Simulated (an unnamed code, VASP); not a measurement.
# Cross-check of ZrSeS between VASP and the unnamed code, part 2 of 2

Wanted: the spread between two codes on one cell, functional and k mesh. The cell is taken from a series of runs on this material, whose earlier steps may have relaxed, scaled, displaced or heated it; both programs get it as it stands.

VASP 6.6.1 and the unnamed code.

So far: The structure; the unnamed code: zone-centre phonons, PBEsol.

### 3. VASP: zone-centre phonons, PBEsol

Level of this step: PBEsol; plane waves and PAW (Zr_sv, S, Se) (VASP).

The same cell, functional and mesh now go to VASP, with its own data sets.

Lines of VASP's logs that name or quote its potential files are left out.

INCAR

```
SYSTEM = ZrSeS
PREC = Accurate
ENCUT = 500
EDIFF = 1E-08
NELM = 120
ISMEAR = 0
SIGMA = 0.01
LREAL = .FALSE.
ALGO = Normal
GGA = PS
NBANDS = 18
LASPH = .TRUE.
LORBIT = 11
LWAVE = .FALSE.
LCHARG = .FALSE.
ISIF = 2
IBRION = 8
GGA_COMPAT = .FALSE.
EFERMI = MIDGAP
NELMDL = -8
KPAR = 2
```

POSCAR

```
ZrSeS
1.0
    3.8696008585      0.0000000000      0.0000000000
   -1.9348004293      3.3511726460      0.0000000000
    0.0000000000      0.0000000000     30.0000000000
Zr S Se
1 1 1
Direct
    0.0000000000      0.0000000000      0.3351122911
    0.3333333333      0.6666666667      0.3781586550
    0.6666666667      0.3333333333      0.2833957207
```

KPOINTS

```
Automatic mesh
0
Gamma
12 12 1
0 0 0
```

The projector-augmented-wave data sets are Zr_sv, S and Se (PBE family, release 64).

Started as:

```sh
mpirun -np 2 vasp_std
```

Numbers of over 12 decimals in the logs are rounded to 6 here.

The log of the run:

```text
[banner, memory and clock lines left out]
running    2 mpi-ranks, on    1 nodes
 distrk:  each k-point on    1 cores,    2 groups
 distr:  one band on    1 cores,    1 groups

 POSCAR found type information on POSCAR ZrS Se
 POSCAR found :  3 types and       3 ions
|                                                                             |
|               ----> ADVICE to this user running VASP <----                  |
|                                                                             |
|     You enforced a specific xc type in the INCAR file but a different       |
|     [... a line on the potential file left out ...]
|     I HOPE YOU KNOW WHAT YOU ARE DOING!                                     |
|                                                                             |

 LDA part: xc-table for (Slater+PW92), standard interpolation
 POSCAR, INCAR and KPOINTS ok, starting setup
 FFT: planning ... GRIDC
 FFT: planning ... GRID_SOFT
 FFT: planning ... GRID
 WAVECAR not read
 entering main loop
       N       E                     dE             d eps       ncg     rms          rms(c)
DAV:   1     0.159743249719E+03    0.15974E+03   -0.96300E+03   892   0.918E+02
DAV:   2    -0.196270674865E+01   -0.16171E+03   -0.15831E+03   970   0.206E+02
DAV:   3    -0.227326814757E+02   -0.20770E+02   -0.20707E+02  1194   0.673E+01
DAV:   4    -0.235825402602E+02   -0.84986E+00   -0.84854E+00  1022   0.114E+01
DAV:   5    -0.236055739985E+02   -0.23034E-01   -0.23020E-01  1048   0.201E+00
DAV:   6    -0.236061080076E+02   -0.53401E-03   -0.53378E-03   996   0.293E-01
DAV:   7    -0.236061232328E+02   -0.15225E-04   -0.15225E-04  1120   0.479E-02
DAV:   8    -0.236061236385E+02   -0.40577E-06   -0.40562E-06   974   0.723E-03    0.139E+01
DAV:   9    -0.215690449768E+02    0.20371E+01   -0.65627E+00   748   0.140E+01    0.600E+00
DAV:  10    -0.215046152225E+02    0.64430E-01   -0.55854E-01   998   0.409E+00    0.246E+00
DAV:  11    -0.215000114244E+02    0.46038E-02   -0.72652E-02   910   0.164E+00    0.454E-01
DAV:  12    -0.214990585268E+02    0.95290E-03   -0.83639E-03   958   0.568E-01    0.302E-01
DAV:  13    -0.214984979294E+02    0.56060E-03   -0.17899E-03   960   0.270E-01    0.114E-01
DAV:  14    -0.214983529297E+02    0.14500E-03   -0.26229E-04   904   0.851E-02    0.386E-02
[...]
DAV:  24    -0.214987775159E+02   -0.68963E-05   -0.26087E-07   810   0.119E-03    0.502E-04
DAV:  25    -0.214987801419E+02   -0.26260E-05   -0.56369E-08   834   0.637E-04    0.394E-04
DAV:  26    -0.214987814452E+02   -0.13033E-05   -0.19128E-08   778   0.340E-04    0.172E-04
DAV:  27    -0.214987819843E+02   -0.53909E-06   -0.32852E-09   750   0.197E-04    0.149E-04
DAV:  28    -0.214987822588E+02   -0.27446E-06   -0.10410E-09   700   0.130E-04    0.275E-05
DAV:  29    -0.214987823267E+02   -0.67954E-07    0.86247E-10   648   0.572E-05    0.334E-05
DAV:  30    -0.214987823432E+02   -0.16539E-07    0.10578E-09   558   0.283E-05    0.951E-06
DAV:  31    -0.214987823469E+02   -0.36562E-08    0.11096E-09   484   0.148E-05
   1 F= -.21498782E+02 E0= -.21498782E+02  d E =0.000000E+00
 Linear response reoptimize wavefunctions to high precision
DAV:   1    -0.214987823489E+02   -0.19886E-08    0.11158E-09   588   0.966E-06
DAV:   2    -0.214987823489E+02   -0.81855E-11    0.11173E-09   480   0.290E-06
DAV:   3    -0.214987823489E+02    0.11823E-10    0.11264E-09   462   0.149E-06
 Linear response DOF=           6
 Linear response progress:
  Degree of freedom:   1/  6
       N       E                     dE             d eps       ncg     rms          rms(c)
RMM:   1    -0.718785802883E+00   -0.71879E+00    0.30301E+00  2913   0.147E+01
RMM:   2    -0.667600815682E+00    0.51185E-01   -0.22314E-01  4276   0.289E+00    0.226E-01
RMM:   3    -0.669760566259E+00   -0.21598E-02   -0.39536E-02  5098   0.914E-01    0.949E-02
RMM:   4    -0.672237833628E+00   -0.24773E-02   -0.94561E-03  6534   0.331E-01    0.579E-02
RMM:   5    -0.672585682360E+00   -0.34785E-03   -0.55210E-04  6584   0.107E-01    0.240E-02
[...]
RMM:  10    -0.815214945665E+00   -0.41980E-05   -0.11333E-05  1718   0.552E-03    0.478E-04
RMM:  11    -0.815213109186E+00    0.18365E-05   -0.93009E-06  1739   0.377E-03    0.371E-04
RMM:  12    -0.815210458037E+00    0.26511E-05   -0.89017E-06  1656   0.309E-03    0.132E-04
RMM:  13    -0.815211059459E+00   -0.60142E-06   -0.92025E-06  1863   0.211E-03    0.103E-04
RMM:  14    -0.815210667946E+00    0.39151E-06   -0.10197E-05  1773   0.166E-03    0.794E-05
RMM:  15    -0.815209859386E+00    0.80856E-06   -0.11441E-05  1714   0.143E-03    0.379E-05
RMM:  16    -0.815209491339E+00    0.36805E-06   -0.11532E-05  1754   0.117E-03    0.317E-05
RMM:  17    -0.815208986450E+00    0.50489E-06   -0.10192E-05  1705   0.102E-03    0.285E-05
RMM:  18    -0.815208893299E+00    0.93152E-07   -0.90865E-06  1793   0.856E-04    0.169E-05
RMM:  19    -0.815208602392E+00    0.29091E-06   -0.81591E-06  1759   0.748E-04    0.170E-05
RMM:  20    -0.815208365867E+00    0.23652E-06   -0.74056E-06  1770   0.659E-04    0.151E-05
RMM:  21    -0.815208025456E+00    0.34041E-06   -0.66267E-06  1678   0.594E-04    0.800E-06
RMM:  22    -0.815207916105E+00    0.10935E-06   -0.60660E-06  1825   0.525E-04    0.951E-06
[...]
RMM:  12    -0.105605717672E+00    0.77629E-07   -0.12238E-06  7177   0.221E-04    0.269E-05
RMM:  13    -0.105605726965E+00   -0.92933E-08   -0.13755E-06  7263   0.115E-04    0.191E-05
RMM:  14    -0.105605733442E+00   -0.64768E-08   -0.28744E-07  7213   0.606E-05    0.967E-06
RMM:  15    -0.105605753641E+00   -0.20199E-07   -0.32314E-07  7072   0.334E-05    0.308E-06
RMM:  16    -0.105605746551E+00    0.70904E-08   -0.78816E-08  6994   0.193E-05    0.180E-06
 first order change of Fermi-energy  -0.11375E-01
 force on displaced ion       2 direction 1 :  -4.454   0.001   0.001
 Linear response progress:
  Degree of freedom:   4/  6
       N       E                     dE             d eps       ncg     rms          rms(c)
RMM:   1    -0.147923266011E+00   -0.14792E+00   -0.92742E-02  1722   0.168E+00
RMM:   2    -0.136566616182E+00    0.11357E-01   -0.12709E-02  1343   0.521E-01    0.191E-01
RMM:   3    -0.136679540418E+00   -0.11292E-03   -0.91849E-04  1223   0.162E-01    0.117E-01
RMM:   4    -0.136782606883E+00   -0.10307E-03   -0.20536E-04  1435   0.672E-02    0.491E-02
RMM:   5    -0.136825076092E+00   -0.42469E-04   -0.50443E-05  1503   0.321E-02    0.131E-02
RMM:   6    -0.136780727491E+00    0.44349E-04   -0.14236E-05  1567   0.149E-02    0.533E-03
RMM:   7    -0.136771421389E+00    0.93061E-05   -0.56596E-06  1637   0.720E-03    0.200E-03
RMM:   8    -0.136772771437E+00   -0.13500E-05   -0.30381E-06  1618   0.368E-03    0.815E-04
RMM:   9    -0.136770899729E+00    0.18717E-05    0.41517E-07  1651   0.194E-03    0.392E-04
RMM:  10    -0.136767941163E+00    0.29586E-05    0.34442E-06  1568   0.121E-03    0.247E-04
RMM:  11    -0.136765539512E+00    0.24017E-05    0.30335E-06  1581   0.810E-04    0.154E-04
RMM:  12    -0.136763562496E+00    0.19770E-05   -0.13302E-07  1516   0.643E-04    0.125E-04
RMM:  13    -0.136763323775E+00    0.23872E-06    0.12943E-06  1588   0.451E-04    0.552E-05
RMM:  14    -0.136763193041E+00    0.13073E-06    0.11181E-06  1686   0.241E-04    0.278E-05
RMM:  15    -0.136763212920E+00   -0.19879E-07    0.17293E-06  1589   0.164E-04    0.168E-05
RMM:  16    -0.136763158146E+00    0.54774E-07    0.89436E-07  1608   0.110E-04    0.181E-05
RMM:  17    -0.136763144168E+00    0.13978E-07    0.33073E-07  1661   0.647E-05    0.572E-06
RMM:  18    -0.136763133136E+00    0.11033E-07    0.45007E-07  1593   0.376E-05    0.303E-06
RMM:  19    -0.136763107629E+00    0.25506E-07    0.25938E-07  1509   0.268E-05    0.197E-06
RMM:  20    -0.136763104693E+00    0.29364E-08    0.74988E-08  1636   0.163E-05    0.128E-06
 first order change of Fermi-energy  -0.12863E+01
 force on displaced ion       2 direction 3 :   0.000   0.000  -7.301
 Linear response progress:
  Degree of freedom:   5/  6
       N       E                     dE             d eps       ncg     rms          rms(c)
RMM:   1    -0.868385519127E-01   -0.86839E-01   -0.20362E-02  6827   0.124E+00
RMM:   2    -0.801516999649E-01    0.66869E-02   -0.78884E-03  5217   0.382E-01    0.890E-02
RMM:   3    -0.804852361960E-01   -0.33354E-03   -0.10954E-03  5726   0.131E-01    0.515E-02
RMM:   4    -0.808936400619E-01   -0.40840E-03   -0.33774E-04  5590   0.810E-02    0.101E-02
RMM:   5    -0.808836914629E-01    0.99486E-05   -0.10689E-04  6281   0.328E-02    0.618E-03
RMM:   6    -0.808879641212E-01   -0.42727E-05   -0.19980E-05  6593   0.141E-02    0.326E-03
RMM:   7    -0.808998846753E-01   -0.11921E-04   -0.45247E-06  6798   0.657E-03    0.201E-03
RMM:   8    -0.809025612238E-01   -0.26765E-05   -0.97074E-06  6751   0.343E-03    0.460E-04
RMM:   9    -0.809050095472E-01   -0.24483E-05    0.43543E-06  6913   0.173E-03    0.246E-04
RMM:  10    -0.809046370056E-01    0.37254E-06   -0.18603E-06  7121   0.847E-04    0.849E-05
RMM:  11    -0.809047800366E-01   -0.14303E-06    0.10399E-06  7171   0.433E-04    0.796E-05
RMM:  12    -0.809047962622E-01   -0.16226E-07   -0.88382E-07  6905   0.233E-04    0.507E-05
RMM:  13    -0.809047835766E-01    0.12686E-07    0.31093E-07  7022   0.129E-04    0.118E-05
RMM:  14    -0.809048130329E-01   -0.29456E-07   -0.26671E-07  7145   0.699E-05    0.152E-05
RMM:  15    -0.809048373001E-01   -0.24267E-07    0.97625E-08  7202   0.380E-05    0.149E-05
RMM:  16    -0.809048559079E-01   -0.18608E-07   -0.76049E-08  7125   0.199E-05    0.929E-06
RMM:  17    -0.809048647347E-01   -0.88268E-08    0.24496E-08  6897   0.114E-05    0.566E-06
 first order change of Fermi-energy  -0.24113E+00
 force on displaced ion       3 direction 1 :  -3.417  -0.001  -0.001
 Linear response progress:
  Degree of freedom:   6/  6
       N       E                     dE             d eps       ncg     rms          rms(c)
RMM:   1    -0.120733151931E+00   -0.12073E+00   -0.63123E-03  1706   0.123E+00
RMM:   2    -0.114290564878E+00    0.64426E-02   -0.72110E-03  1346   0.363E-01    0.137E-01
RMM:   3    -0.114383753684E+00   -0.93189E-04   -0.70845E-04  1367   0.119E-01    0.929E-02
RMM:   4    -0.114516585556E+00   -0.13283E-03   -0.27373E-04  1453   0.667E-02    0.238E-02
RMM:   5    -0.114542228475E+00   -0.25643E-04   -0.82205E-05  1597   0.333E-02    0.908E-03
RMM:   6    -0.114523277427E+00    0.18951E-04   -0.16602E-05  1632   0.143E-02    0.471E-03
RMM:   7    -0.114511938114E+00    0.11339E-04   -0.72247E-06  1576   0.840E-03    0.976E-04
RMM:   8    -0.114514041028E+00   -0.21029E-05   -0.93552E-06  1656   0.400E-03    0.825E-04
RMM:   9    -0.114513943051E+00    0.97977E-07    0.20900E-06  1652   0.214E-03    0.429E-04
RMM:  10    -0.114513607434E+00    0.33562E-06    0.29588E-06  1693   0.113E-03    0.207E-04
RMM:  11    -0.114512891970E+00    0.71546E-06    0.12025E-06  1683   0.596E-04    0.627E-05
RMM:  12    -0.114512480933E+00    0.41104E-06   -0.74958E-07  1581   0.377E-04    0.798E-05
RMM:  13    -0.114512329531E+00    0.15140E-06    0.10263E-08  1654   0.217E-04    0.330E-05
RMM:  14    -0.114512305923E+00    0.23608E-07   -0.50984E-07  1661   0.121E-04    0.251E-05
RMM:  15    -0.114512326855E+00   -0.20932E-07   -0.36136E-08  1592   0.887E-05    0.131E-05
RMM:  16    -0.114512363823E+00   -0.36968E-07   -0.21313E-07  1629   0.575E-05    0.557E-06
RMM:  17    -0.114512374888E+00   -0.11065E-07   -0.79355E-08  1715   0.328E-05    0.576E-06
RMM:  18    -0.114512391922E+00   -0.17034E-07   -0.20496E-08  1565   0.186E-05    0.368E-06
RMM:  19    -0.114512395973E+00   -0.40507E-08   -0.16067E-08  1508   0.147E-05    0.145E-06
 first order change of Fermi-energy  -0.32211E+00
 force on displaced ion       3 direction 3 :  -0.000   0.000  -7.749
 Linear response finished
```

From OUTCAR (step 3):

```text
ion  position               nearest neighbor table
   1  0.000  0.000  0.335-   2 2.58   2 2.58   2 2.58   3 2.72   3 2.72   3 2.72
   2  0.333  0.667  0.378-   1 2.58   1 2.58   1 2.58
   3  0.667  0.333  0.283-   1 2.72   1 2.72   1 2.72

  LATTYP: Found a hexagonal cell.
 ALAT       =     3.8696008585
 C/A-ratio  =     7.7527375812

 Subroutine GETGRP returns: Found  6 space group operations
 (whereof  6 operations were pure point group operations)

The static configuration has the point symmetry C_3v.

 Found     19 irreducible k-points:

   k-points           NKPTS =     19   k-points in BZ     NKDIM =     19   number of bands    NBANDS=     18

   dimension x,y,z NGX =    28 NGY =   28 NGZ =  224
   dimension x,y,z NGXF=    56 NGYF=   56 NGZF=  448

   ENCUT  =  500.0 eV  36.75 Ry    6.06 a.u.   7.06  7.06 54.70*2*pi/ulx,y,z

   NELECT =      24.0000    total number of electrons

 k-points in reciprocal lattice and weights: Automatic mesh
   0.00000000  0.00000000  0.00000000       0.007
   0.08333333  0.00000000  0.00000000       0.042
   0.16666667  0.00000000  0.00000000       0.042
   0.25000000  0.00000000  0.00000000       0.042
   0.33333333  0.00000000  0.00000000       0.042
   0.41666667 -0.00000000  0.00000000       0.042
   0.50000000  0.00000000  0.00000000       0.021
   0.08333333  0.08333333  0.00000000       0.042
   0.16666667  0.08333333  0.00000000       0.083
[...]
0.33333333  0.25000000  0.00000000       0.083
   0.33333333  0.33333333  0.00000000       0.014

 average (electrostatic) potential at core
       1 -88.1580       2 -94.8129       3 -61.0437

  Total       -2.8307145     -2.8307145      0.0365421      0.0000000      0.0000000     -0.0000000
  in kB      -11.6579563    -11.6579563      0.1504942      0.0000000      0.0000000     -0.0000000
  external PRESSURE =      -7.7218061 kB  Pullay stress =       0.0000000 kB

  energy-cutoff  :      500.00
  volume of cell :      389.03
      direct lattice vectors                 reciprocal lattice vectors
     3.869600859  0.000000000  0.000000000     0.258424586  0.149201504  0.000000000
    -1.934800429  3.351172646  0.000000000     0.000000000  0.298403009  0.000000000
     0.000000000  0.000000000 30.000000000     0.000000000  0.000000000  0.033333333

 POSITION                                       TOTAL-FORCE (eV/Angst)
 -----------------------------------------------------------------------------------
      0.00000      0.00000     10.05337        -0.000000     -0.000000      0.006123
     -0.00000      2.23412     11.34476         0.000000      0.000000      0.015823
      1.93480      1.11706      8.50187        -0.000000      0.000000     -0.021946
 -----------------------------------------------------------------------------------
    total drift:                                0.000000     -0.000000      0.000056

 Eigenvectors and eigenvalues of the dynamical matrix
 ----------------------------------------------------

   1 f  =    8.521527 THz    53.542336 2PiTHz  284.247558 cm-1    35.242190 meV
             X         Y         Z           dx          dy          dz
      0.000000  0.000000 10.053369    -0.000000   -0.000000   -0.561155
     -0.000000  2.234115 11.344760     0.000000    0.000000    0.823997
      1.934800  1.117058  8.501872    -0.000000   -0.000000    0.078315

   2 f  =    6.392624 THz    40.166041 2PiTHz  213.234984 cm-1    26.437757 meV
             X         Y         Z           dx          dy          dz
      0.000000  0.000000 10.053369    -0.096396    0.178898    0.000000
     -0.000000  2.234115 11.344760     0.431440   -0.800696    0.000000
      1.934800  1.117058  8.501872    -0.171981    0.319173   -0.000000

   3 f  =    6.392624 THz    40.166041 2PiTHz  213.234984 cm-1    26.437757 meV
             X         Y         Z           dx          dy          dz
      0.000000  0.000000 10.053369    -0.178898   -0.096396   -0.000000
     -0.000000  2.234115 11.344760     0.800696    0.431440   -0.000000
      1.934800  1.117058  8.501872    -0.319173   -0.171981   -0.000000

   4 f  =    6.246394 THz    39.247249 2PiTHz  208.357264 cm-1    25.832997 meV
             X         Y         Z           dx          dy          dz
      0.000000  0.000000 10.053369     0.000000   -0.000000    0.483791
     -0.000000  2.234115 11.344760    -0.000000    0.000000    0.403291
      1.934800  1.117058  8.501872     0.000000   -0.000000   -0.776726

   5 f  =    3.337902 THz    20.972654 2PiTHz  111.340411 cm-1    13.804445 meV
             X         Y         Z           dx          dy          dz
      0.000000  0.000000 10.053369     0.342222   -0.635124    0.000000
     -0.000000  2.234115 11.344760    -0.052771    0.097937    0.000000
      1.934800  1.117058  8.501872    -0.324201    0.601680    0.000000

   6 f  =    3.337902 THz    20.972654 2PiTHz  111.340411 cm-1    13.804445 meV
             X         Y         Z           dx          dy          dz
      0.000000  0.000000 10.053369    -0.635124   -0.342222    0.000000
     -0.000000  2.234115 11.344760     0.097937    0.052771    0.000000
      1.934800  1.117058  8.501872     0.601680    0.324201    0.000000

   7 f/i=    0.001755 THz     0.011024 2PiTHz    0.058526 cm-1     0.007256 meV
             X         Y         Z           dx          dy          dz
      0.000000  0.000000 10.053369     0.000000   -0.000000   -0.671604
     -0.000000  2.234115 11.344760     0.000000   -0.000000   -0.397976
      1.934800  1.117058  8.501872     0.000000   -0.000000   -0.624951

   8 f/i=    0.044355 THz     0.278689 2PiTHz    1.479516 cm-1     0.183437 meV
             X         Y         Z           dx          dy          dz
      0.000000  0.000000 10.053369    -0.562911   -0.348333    0.000000
     -0.000000  2.234115 11.344760    -0.340535   -0.210725    0.000000
      1.934800  1.117058  8.501872    -0.538771   -0.333395    0.000000

   9 f/i=    0.044355 THz     0.278689 2PiTHz    1.479516 cm-1     0.183437 meV
             X         Y         Z           dx          dy          dz
      0.000000  0.000000 10.053369    -0.348333    0.562911   -0.000000
     -0.000000  2.234115 11.344760    -0.210725    0.340535   -0.000000
      1.934800  1.117058  8.501872    -0.333395    0.538771   -0.000000

 ELASTIC MODULI CONTR FROM IONIC RELAXATION (kBar)
 Direction    XX          YY          ZZ          XY          YZ          ZX
 --------------------------------------------------------------------------------
 XX         -84.2885    -63.6683   -104.8774      0.0000     33.1521     -0.0000
 YY         -63.6683    -84.2885   -104.8774      0.0000    -33.1521      0.0000
 ZZ        -104.8774   -104.8774   -151.9088      0.0000      0.0000     -0.0000
 XY           0.0000      0.0000      0.0000    -10.3101      0.0000     29.9354
 YZ          33.1521    -33.1521      0.0000      0.0000   -116.4815      0.0000
 ZX          -0.0000      0.0000     -0.0000     29.9354      0.0000    -93.9294
 --------------------------------------------------------------------------------
```

### 4. Comparison

Known differences besides the potentials themselves: fixed occupations in the unnamed code, narrow Gaussian smearing in VASP; the unnamed code cuts the interaction across the vacuum, VASP repeats the sheet without a dipole correction; the data sets hold 34 valence electrons in the unnamed code (on its PAW soft_1 files) and 24 in VASP; the cutoff is 420 eV in the unnamed code and 500 eV in VASP; the unnamed code makes its cores anew for this functional, VASP keeps those of its PBE data sets. Total energies have different zeros and are not compared.

Both answers:

```
                  quantity  unnamed  VASP  difference
optical mode 1 to 2 (cm⁻¹)   108.8  111.3     -2.26 %
     optical mode 3 (cm⁻¹)   208.0  208.4     -0.16 %
optical mode 4 to 5 (cm⁻¹)   212.5  213.2     -0.36 %
     optical mode 6 (cm⁻¹)   284.5  284.2     +0.08 %
```

Modes are paired by rising frequency, not by their patterns, so a pair may set unlike modes beside each other; they are those without the splitting of longitudinal modes. Where the cell holds vacuum, a pressure given here is an average over it and none of the material.

### 5. Summary of results

```yaml
r_m_s_difference_of_the_optical_zone_centre_modes_each_program_s_sorted_by_frequency_zone_centre_phonons_pbesol: 1.5 cm⁻¹
difference_in_optical_mode_1_to_2_zone_centre_phonons_pbesol: -2.3 %
```

The r.m.s. difference of the optical zone-centre modes, each program's sorted by frequency is 1.5 cm⁻¹ (zone-centre phonons, PBEsol). The data sets hold unlike numbers of valence electrons (34 in the unnamed code and 24 in VASP), so part of the differences may come from the potentials. Among the rows given in per cent, the largest difference of the zone-centre phonons, PBEsol pair is in optical mode 1 to 2, -2.3 %. Such differences can come from data sets, numerical settings and the points named under the comparisons, not from the functional's error against experiment.

[Lines on the potential files, build, host, timing and source positions are cut from VASP's logs without a mark.]

[Logs are printed without paths, hosts, clocks, repeated set-up lines and the standing remarks that a program may print on its own settings, such as how far it seeks lower states.]

[Hosts, paths, dates, database ids (printed as entryN), source tags and the programs' standing remarks are cut or masked in the printed files.]

[VASP runs that did not converge can be left out without a line of their own.]
